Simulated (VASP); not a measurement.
An input for the unnamed code (written as the equivalent of a VASP run, and not itself run):

Unnamed-code input:
```yaml
crystal:
  lattice:
    - [0.0000000, 2.8197610, 2.8197610]
    - [2.8197610, 0.0000000, 2.8197610]
    - [2.8197610, 2.8197610, 0.0000000]
  atoms:
    - { symbol: Ca, position: [0.0000000, 0.0000000, 0.0000000] }
    - { symbol: S, position: [0.5088660, 0.4911340, 0.5088660] }
kpoints:
  mp_grid: { grid: [8, 8, 8] }
hamiltonian:
  xc: pbesol
  pseudopotentials: { kind: paw }
scf:
  occupations: { method: gaussian, width: 0.05 }
  max_iter: 100
output: { forces: true, stress: true, eigenvalues: true }
```

Question: Write the VASP files for the same calculation (PBEsol).

Answer: This is not unique; one that fits is 
**POSCAR**
```
CaS
1
    0.0000000000     2.8197609901     2.8197609901
    2.8197609901     0.0000000000     2.8197609901
    2.8197609901     2.8197609901     0.0000000000
Ca S
1 1
Direct
  0.0000000000   0.0000000000   0.0000000000
  0.5088659997   0.4911340003   0.5088659997
```

### KPOINTS
```
K-points
0
Gamma
 8 8 8
```

INCAR:
```
SYSTEM = CaS
PREC = Accurate; ENCUT = 480; LREAL = .FALSE.
LASPH = .TRUE.
EDIFF = 1E-7; NELM = 100; ALGO = Normal
ISMEAR = 0; SIGMA = 0.05
GGA = PS
ISIF = 2
LWAVE = .FALSE.; LCHARG = .FALSE.
```

POTCAR, in this order: Ca_sv S (PBE.64 set). Program: vasp_std.

What does not carry over: each code has its own PAW files, so the cut-off isn't converted (ENCUT is set for VASP's; basis.ecutwfc is left out, and the unnamed code then takes the one that its files recommend); the unnamed code stops its SCF on the density residual and VASP on the energy change (EDIFF).

The compound is CaS in the rock salt structure. This cell was strained or had an atom moved on purpose.
